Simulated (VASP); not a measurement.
Output of a VASP run:

### OSZICAR
```
...
DAV:   7    -0.760557806750E+01    0.21012E-01   -0.53276E-02   640   0.258E+00    0.173E-01
DAV:   8    -0.760747123268E+01   -0.18932E-02   -0.55084E-03   608   0.936E-01    0.595E-02
DAV:   9    -0.760788847836E+01   -0.41725E-03   -0.60471E-04   672   0.172E-01    0.165E-02
DAV:  10    -0.760790076491E+01   -0.12287E-04   -0.35643E-05   666   0.565E-02    0.585E-03
DAV:  11    -0.760790511285E+01   -0.43479E-05   -0.85656E-06   464   0.209E-02    0.177E-03
DAV:  12    -0.760790520025E+01   -0.87398E-07   -0.31642E-07   392   0.782E-03
   1 F= -.82226531E+01 E0= -.82223856E+01  d E =-.822265E+01
       N       E                     dE             d eps       ncg     rms          rms(c)
DAV:   1    -0.846126925385E+01   -0.85336E+00   -0.19115E+01   634   0.809E+01    0.473E+00
DAV:   2    -0.782130270543E+01    0.63997E+00   -0.10823E+00   728   0.183E+01    0.218E+00
DAV:   3    -0.766251934762E+01    0.15878E+00   -0.51736E-01   750   0.118E+01    0.295E-01
DAV:   4    -0.765502735685E+01    0.74920E-02   -0.25703E-02   734   0.219E+00    0.975E-02
DAV:   5    -0.765428550044E+01    0.74186E-03   -0.12760E-03   740   0.544E-01    0.396E-02
DAV:   6    -0.765418823033E+01    0.97270E-04   -0.19778E-04   592   0.169E-01    0.951E-03
DAV:   7    -0.765418812349E+01    0.10684E-06   -0.11563E-05   818   0.359E-02    0.414E-03
DAV:   8    -0.765419174101E+01   -0.36175E-05   -0.40265E-06   454   0.109E-02    0.201E-03
DAV:   9    -0.765419154198E+01    0.19903E-06   -0.27474E-07   310   0.931E-03
   2 F= -.82348614E+01 E0= -.82346002E+01  d E =-.122084E-01
       N       E                     dE             d eps       ncg     rms          rms(c)
DAV:   1    -0.770167674771E+01   -0.47485E-01   -0.11912E+00   636   0.186E+01    0.125E+00
DAV:   2    -0.765771893619E+01    0.43958E-01   -0.79550E-02   722   0.490E+00    0.556E-01
DAV:   3    -0.764768543274E+01    0.10034E-01   -0.30606E-02   744   0.290E+00    0.821E-02
DAV:   4    -0.764721622406E+01    0.46921E-03   -0.12316E-03   620   0.453E-01    0.201E-02
DAV:   5    -0.764719423610E+01    0.21988E-04   -0.62894E-05   764   0.830E-02    0.983E-03
DAV:   6    -0.764719441805E+01   -0.18196E-06   -0.81310E-06   598   0.369E-02
   3 F= -.82363835E+01 E0= -.82361223E+01  d E =-.137304E-01
       N       E                     dE             d eps       ncg     rms          rms(c)
DAV:   1    -0.764925416984E+01   -0.20599E-02   -0.20970E-02   632   0.252E+00    0.163E-01
DAV:   2    -0.764850314481E+01    0.75103E-03   -0.13434E-03   722   0.638E-01    0.735E-02
DAV:   3    -0.764832254143E+01    0.18060E-03   -0.54716E-04   742   0.388E-01    0.105E-02
DAV:   4    -0.764830772103E+01    0.14820E-04   -0.22777E-05   654   0.627E-02    0.276E-03
DAV:   5    -0.764830600449E+01    0.17165E-05   -0.73461E-07   318   0.123E-02    0.126E-03
DAV:   6    -0.764830512197E+01    0.88252E-06   -0.42928E-07   290   0.100E-02
   4 F= -.82363596E+01 E0= -.82360984E+01  d E =-.137065E-01
       N       E                     dE             d eps       ncg     rms          rms(c)
DAV:   1    -0.764800308943E+01    0.30292E-03   -0.43853E-03   632   0.115E+00    0.748E-02
DAV:   2    -0.764784130273E+01    0.16179E-03   -0.28236E-04   722   0.292E-01    0.337E-02
DAV:   3    -0.764780531410E+01    0.35989E-04   -0.11351E-04   744   0.177E-01    0.488E-03
DAV:   4    -0.764780611360E+01   -0.79950E-06   -0.44533E-06   502   0.283E-02
   5 F= -.82363773E+01 E0= -.82361161E+01  d E =-.137242E-01
```

### OUTCAR
```
------------------------ aborting loop because EDIFF is reached ----------------------------------------
 Edisp (eV)   -0.58857
  FORCE on cell =-STRESS in cart. coord.  units (eV):
  Direction    XX          YY          ZZ          XY          YZ          ZX
  --------------------------------------------------------------------------------------
  Total      -0.01290    -0.01290    -0.01290     0.00000    -0.00000     0.00000
  in kB      -0.29090    -0.29090    -0.29090     0.00000    -0.00000     0.00000
  external pressure =       -0.29 kB  Pullay stress =        0.00 kB
  volume of cell :       71.07
      direct lattice vectors                 reciprocal lattice vectors
     0.000000000  3.287642725  3.287642725    -0.152084652  0.152084652  0.152084652
     3.287642725  0.000000000  3.287642725     0.152084652 -0.152084652  0.152084652
     3.287642725  3.287642725  0.000000000     0.152084652  0.152084652 -0.152084652
 POSITION                                       TOTAL-FORCE (eV/Angst)
 -----------------------------------------------------------------------------------
      0.00000      0.00000      0.00000        -0.000000     -0.000000     -0.000000
      1.64382      1.64382      1.64382         0.000000      0.000000      0.000000
 -----------------------------------------------------------------------------------
    total drift:                                0.000000      0.000000      0.000000
  FREE ENERGIE OF THE ION-ELECTRON SYSTEM (eV)
  ---------------------------------------------------
  free  energy   TOTEN  =        -8.2363773168 eV

  energy  without entropy=       -8.2358549012  energy(sigma->0) =       -8.23611611

 reached required accuracy - stopping structural energy minimisation
```
(Selected blocks of OUTCAR.)

POSCAR:
```
Sn
1
    0.0000000000     3.2445000000     3.2445000000
    3.2445000000     0.0000000000     3.2445000000
    3.2445000000     3.2445000000     0.0000000000
Sn
2
Direct
  0.0000000000   0.0000000000   0.0000000000
  0.2500000000   0.2500000000   0.2500000000
```

### Question
Write an INCAR and KPOINTS that could have produced this output.

### Answer
One answer among several that fit: the input of the run itself, PBE GGA with D3 dispersion (Becke-Johnson damping), plane waves, VASP's PBE PAW potentials (set 64).

INCAR:
```
SYSTEM = Sn
PREC = Accurate
ENCUT = 520
EDIFF = 1E-6
NELM = 100
ALGO = Normal
LREAL = .FALSE.
LASPH = .TRUE.
ISMEAR = 0
SIGMA = 0.05
GGA = PE
IVDW = 12
LMAXMIX = 4
LWAVE = .FALSE.
LCHARG = .FALSE.
IBRION = 2
ISIF = 3
NSW = 60
EDIFFG = -0.01
```

KPOINTS:
```
Automatic mesh
0
gamma
 6 6 6
0 0 0
```

POTCAR, in this order: Sn_d (PBE.64 set). Program: vasp_std.

Energy and stress use the plane-wave basis of the starting cell.

The compound is Sn in the diamond structure, grey tin, stable below 13 °C. This run relaxes it. Symmetry was kept, so distortions that lower it aren't found.
